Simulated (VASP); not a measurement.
Here is the system:

```xyz
4
Lattice="1.8714 -3.2414 0.0000 1.8714 3.2414 0.0000 0.0000 0.0000 6.1319" Properties=species:S:1:pos:R:3 pbc="T T T"
Zn     1.8714    -1.0805     3.0665
Zn     1.8714     1.0805     0.0005
S      1.8714    -1.0805     5.3649
S      1.8714     1.0805     2.2989
```

Level of theory: LDA (Ceperley-Alder, Perdew-Zunger), VASP's LDA PAW potentials (set 64) (plane waves; VASP 6.6.1). Settings: 400 eV cut-off, 8×8×4 Γ-centred mesh, tetrahedra with Blöchl corrections, potentials Zn S.

The cores are frozen, which limits the accuracy of field gradients.

**Question.** Give the principal components of the electric field gradient (V/Å²) and the asymmetry η at each nucleus.

**Answer.** 
```tsv
atom	Vxx	Vyy	Vzz	η
Zn1	-0.4	-0.4	0.7	0.02
Zn2	-0.4	-0.4	0.7	0.02
S3	-1.2	-1.2	2.3	0.00
S4	-1.2	-1.2	2.3	0.00
```

The compound is ZnS in the wurtzite structure, the high-temperature form. Every nucleus lies on a threefold axis, so η is zero by symmetry, and the 0.02 at Zn is numerical noise. It was relaxed first, which changed the volume by -6 %.
